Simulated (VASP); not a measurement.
Method: TPSS meta-GGA, VASP's PBE PAW potentials (set 64) (plane waves; VASP 6.6.1). For the first row: Run with 520 eV cut-off, 11×11×9 Γ-centred mesh, first-order Methfessel-Paxton smearing of 0.10 eV, potentials Mg B.

```tsv
system	energy (eV/atom)
MgB₂ (AlB2 type)	-7.1701
Mg atom	-3.7220
B atom	-1.9902
```

Atoms are spin-polarised in a large box without symmetry, with the spin fixed by Hund's rule, and may not be in the lowest state of each functional; no zero-point energy is added.

What is the cohesive energy per atom of MgB₂?

The references average (1×(-3.7220) + 2×(-1.9902))/3 = -2.5675 eV, so the cohesive energy is -2.5675 − (-7.1701) = 4.603 eV/atom.
